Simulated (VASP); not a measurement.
# NiGe with PBE + D3(BJ) + U: from relaxation to properties

Wanted: the relaxed cell of NiGe and its properties. The steps: full relaxation (PBE + D3(BJ) + U), second relaxation, single point with fields (PBE + D3(BJ) + U), band structure (PBE + D3(BJ) + U), density of states (PBE + D3(BJ) + U), field gradients at the nuclei (PBE + D3(BJ) + U) and vibrations at Γ (PBE + D3(BJ) + U). The start is a cell from a database of measured crystal structures.

Program: VASP 6.6.1. Level of theory: PBE with D3(BJ), DFT+U (Ni d 4 eV), spin-polarised from a ferromagnetic start; plane waves and PAW (Ni, Ge_d). Results are calculated unless marked as measured.

### 1. Starting point

Before any relaxation, the start is as follows. Symmetry: Pnma, No. 62, orthorhombic system. Conventional cell: a = 5.381 Å, b = 3.428 Å, c = 5.811 Å, α = 90.00°, β = 90.00°, γ = 90.00°. Nearest to Ni lie 6 Ge at 2.33 to 2.49 Å. Nearest to Ge lie 6 Ni at 2.33 to 2.49 Å. Farther neighbours are not listed.

As a file:

```cif
data_structure
_symmetry_space_group_name_H-M 'P 1'
_symmetry_Int_Tables_number 1
_cell_length_a 5.3810
_cell_length_b 3.4280
_cell_length_c 5.8110
_cell_angle_alpha 90.000
_cell_angle_beta 90.000
_cell_angle_gamma 90.000
_cell_volume 107.19
loop_
_atom_site_label
_atom_site_type_symbol
_atom_site_fract_x
_atom_site_fract_y
_atom_site_fract_z
_atom_site_occupancy
Ni1 Ni 0.99500 0.75000 0.19000 1
Ni2 Ni 0.00500 0.25000 0.81000 1
Ni3 Ni 0.50500 0.25000 0.69000 1
Ni4 Ni 0.49500 0.75000 0.31000 1
Ge5 Ge 0.81200 0.75000 0.58300 1
Ge6 Ge 0.18800 0.25000 0.41700 1
Ge7 Ge 0.68800 0.25000 0.08300 1
Ge8 Ge 0.31200 0.75000 0.91700 1
```

### 2. Full relaxation (PBE + D3(BJ) + U)

Properties are meant for the cell that this level of theory prefers, so cell and atoms are relaxed first (ISIF = 3) until forces and stress are small; EDIFFG sets the threshold. PBE, the usual starting point, adds the gradient of the density. A dispersion term adds the long-range attraction that semilocal functionals lack. D3 with Becke-Johnson damping keeps a finite attraction at short range. A Hubbard U penalises fractional filling of the localised shell, which semilocal functionals favour.

INCAR reads:

```
SYSTEM = NiGe
PREC = Accurate
ENCUT = 410
EDIFF = 1E-06
NELM = 100
ISMEAR = 0
SIGMA = 0.05
LREAL = .FALSE.
ALGO = Normal
GGA = PE
IVDW = 12
NBANDS = 66
ISPIN = 2
MAGMOM = 1 1 1 1 0 0 0 0
LDAU = .TRUE.
LDAUTYPE = 2
LDAUL = 2 -1
LDAUU = 4 0
LDAUJ = 0 0
LDAUPRINT = 1
LASPH = .TRUE.
LMAXMIX = 4
LORBIT = 11
LWAVE = .FALSE.
LCHARG = .FALSE.
KPAR = 4
IBRION = 2
NSW = 60
ISIF = 3
EDIFFG = -0.01
```

POSCAR reads:

```
NiGe
1.0
    5.3810000000      0.0000000000      0.0000000000
    0.0000000000      3.4280000000      0.0000000000
    0.0000000000      0.0000000000      5.8110000000
Ni Ge
4 4
Direct
    0.9950000000      0.7500000000      0.1900000000
    0.0050000000      0.2500000000      0.8100000000
    0.5050000000      0.2500000000      0.6900000000
    0.4950000000      0.7500000000      0.3100000000
    0.8120000000      0.7500000000      0.5830000000
    0.1880000000      0.2500000000      0.4170000000
    0.6880000000      0.2500000000      0.0830000000
    0.3120000000      0.7500000000      0.9170000000
```

KPOINTS reads:

```
Automatic mesh
0
Gamma
4 6 4
0 0 0
```

Potentials, in the order of the species: Ni and Ge_d (PBE family, release 64).

The run is started by

```sh
$ mpirun -np 4 vasp_std
```

Output:

```text
[banner, memory and clock lines left out]
running    4 mpi-ranks, on    1 nodes
 distrk:  each k-point on    1 cores,    4 groups
 distr:  one band on    1 cores,    1 groups

 POSCAR found type information on POSCAR NiGe
 POSCAR found :  2 types and       8 ions
 LDA part: xc-table for (Slater+PW92), standard interpolation
 POSCAR, INCAR and KPOINTS ok, starting setup
 FFT: planning ... GRIDC
 FFT: planning ... GRID_SOFT
 FFT: planning ... GRID
 WAVECAR not read
 entering main loop
       N       E                     dE             d eps       ncg     rms          rms(c)
DAV:   1     0.929711741323E+03    0.92971E+03   -0.33278E+04 11538   0.339E+03
DAV:   2     0.160752609709E+03   -0.76896E+03   -0.71643E+03  9504   0.794E+02
DAV:   3    -0.211549576452E+02   -0.18191E+03   -0.17442E+03  9606   0.224E+02
DAV:   4    -0.338415783401E+02   -0.12687E+02   -0.12579E+02 10634   0.693E+01
DAV:   5    -0.341186466582E+02   -0.27707E+00   -0.27689E+00 10400   0.117E+01    0.183E+01
DAV:   6    -0.371143655955E+02   -0.29957E+01   -0.24450E+01 12312   0.535E+01    0.185E+01
DAV:   7    -0.327074146205E+02    0.44070E+01   -0.10687E+01 10694   0.386E+01    0.423E+00
DAV:   8    -0.327793039008E+02   -0.71889E-01   -0.88800E-01 11808   0.634E+00    0.271E+00
DAV:   9    -0.327620997025E+02    0.17204E-01   -0.19404E-01 10424   0.383E+00    0.993E-01
DAV:  10    -0.327644579219E+02   -0.23582E-02   -0.18611E-02 12626   0.139E+00    0.356E-01
DAV:  11    -0.327661689714E+02   -0.17110E-02   -0.75837E-03 10322   0.524E-01    0.156E-01
DAV:  12    -0.327666555333E+02   -0.48656E-03   -0.12601E-03 10576   0.313E-01    0.771E-02
DAV:  13    -0.327667313417E+02   -0.75808E-04   -0.33011E-04 10254   0.132E-01    0.350E-02
DAV:  14    -0.327667375998E+02   -0.62581E-05   -0.38617E-05  9418   0.374E-02    0.150E-02
DAV:  15    -0.327667407142E+02   -0.31145E-05   -0.48466E-06  8146   0.171E-02    0.520E-03
DAV:  16    -0.327667415456E+02   -0.83134E-06   -0.24466E-06  6846   0.940E-03
   1 F= -.36292313E+02 E0= -.36292261E+02  d E =-.362923E+02  mag=    -0.0001
 curvature:   0.00 expect dE= 0.000E+00 dE for cont linesearch  0.000E+00
 trial: gam= 0.00000 g(F)=  0.815E-02 g(S)=  0.329E+00 ort = 0.000E+00 (trialstep = 0.100E+01)
 search vector abs. value=  0.337E+00
 bond charge predicted
       N       E                     dE             d eps       ncg     rms          rms(c)
DAV:   1    -0.414406907056E+02   -0.86739E+01   -0.83711E+01 11426   0.955E+01    0.255E+01
DAV:   2    -0.420259577558E+02   -0.58527E+00   -0.50889E+01 10832   0.885E+01    0.229E+01
DAV:   3    -0.331029290363E+02    0.89230E+01   -0.22149E+01 10584   0.571E+01    0.584E+00
DAV:   4    -0.327494907853E+02    0.35344E+00   -0.22691E+00 11122   0.808E+00    0.377E+00
DAV:   5    -0.325789743401E+02    0.17052E+00   -0.40001E-01 11748   0.663E+00    0.159E+00
DAV:   6    -0.325675214414E+02    0.11453E-01   -0.10029E-01 10842   0.315E+00    0.220E-01
DAV:   7    -0.325663828392E+02    0.11386E-02   -0.11298E-02 10576   0.985E-01    0.193E-01
DAV:   8    -0.325662902697E+02    0.92570E-04   -0.87591E-04 10476   0.283E-01    0.314E-02
DAV:   9    -0.325663054671E+02   -0.15197E-04   -0.19619E-04 10808   0.808E-02    0.174E-02
DAV:  10    -0.325663067354E+02   -0.12683E-05   -0.10975E-05 11402   0.254E-02    0.664E-03
DAV:  11    -0.325663080816E+02   -0.13463E-05   -0.10676E-06  5256   0.999E-03    0.192E-03
DAV:  12    -0.325663080511E+02    0.30526E-07   -0.46121E-07  4958   0.628E-03
   2 F= -.36347253E+02 E0= -.36347247E+02  d E =-.549403E-01  mag=     0.0000
[... from here on, the cycles between the ionic steps are left out ...]
   3 F= -.36396984E+02 E0= -.36396976E+02  d E =-.104671E+00  mag=    -0.0000
   4 F= -.36406567E+02 E0= -.36406562E+02  d E =-.958256E-02  mag=     0.0000
   5 F= -.36408177E+02 E0= -.36408164E+02  d E =-.111933E-01  mag=    -0.0000
   6 F= -.36408188E+02 E0= -.36408176E+02  d E =-.112037E-01  mag=    -0.0000
   7 F= -.36408731E+02 E0= -.36408721E+02  d E =-.543407E-03  mag=    -0.0000
   8 F= -.36408761E+02 E0= -.36408752E+02  d E =-.573490E-03  mag=    -0.0000
   9 F= -.36408847E+02 E0= -.36408837E+02  d E =-.856101E-04  mag=    -0.0000
  10 F= -.36408842E+02 E0= -.36408832E+02  d E =-.805535E-04  mag=    -0.0000
  11 F= -.36408848E+02 E0= -.36408838E+02  d E =-.867215E-04  mag=    -0.0000
 curvature:  -0.64 expect dE=-0.398E-04 dE for cont linesearch -0.333E-06
 trial: gam= 0.36078 g(F)=  0.224E-04 g(S)=  0.402E-04 ort = 0.895E-05 (trialstep = 0.118E+01)
 search vector abs. value=  0.889E-04
 bond charge predicted
       N       E                     dE             d eps       ncg     rms          rms(c)
DAV:   1    -0.327368341288E+02   -0.15427E-02   -0.21679E-02 12380   0.823E-01    0.139E-01
DAV:   2    -0.327367976804E+02    0.36448E-04   -0.16873E-03 10528   0.515E-01    0.116E-01
DAV:   3    -0.327366062492E+02    0.19143E-03   -0.60240E-04 10804   0.306E-01    0.554E-02
DAV:   4    -0.327365521869E+02    0.54062E-04   -0.92587E-05 14084   0.104E-01    0.797E-03
DAV:   5    -0.327365526731E+02   -0.48618E-06   -0.21407E-05 10130   0.376E-02    0.488E-03
DAV:   6    -0.327365523068E+02    0.36637E-06   -0.10145E-06  5380   0.951E-03
  12 F= -.36408905E+02 E0= -.36408895E+02  d E =-.565871E-04  mag=     0.0000
 trial-energy change:   -0.000057  1 .order   -0.000056   -0.000077   -0.000034
 step:   2.1215(harm=  2.1215)  dis= 0.00124  next Energy=   -36.408918 (dE=-0.698E-04)
 reached required accuracy - stopping structural energy minimisation
```

The job ended after 19 min (4 MPI ranks of AMD EPYC 7571, shared host; peak memory 1.5 GiB).

Lines that name or quote the potential files are left out of all logs, and their timing lines are given in words.

[end of part 1 of 8]

[Lines on the potential files, build, host, timing and source positions are cut from VASP's logs without a mark.]

[Logs are printed without paths, hosts, clocks, repeated set-up lines and the standing remarks that a program may print on its own settings, such as how far it seeks lower states.]

[Hosts, paths, dates, database ids (printed as entryN), source tags and the programs' standing remarks are cut or masked in the printed files.]

[A measured line is paired with the nearest computed mode of its activity, which favours agreement.]

[In band tables of VASP the shares of atoms and orbitals are scaled to a sum of 1 inside the atoms' spheres.]
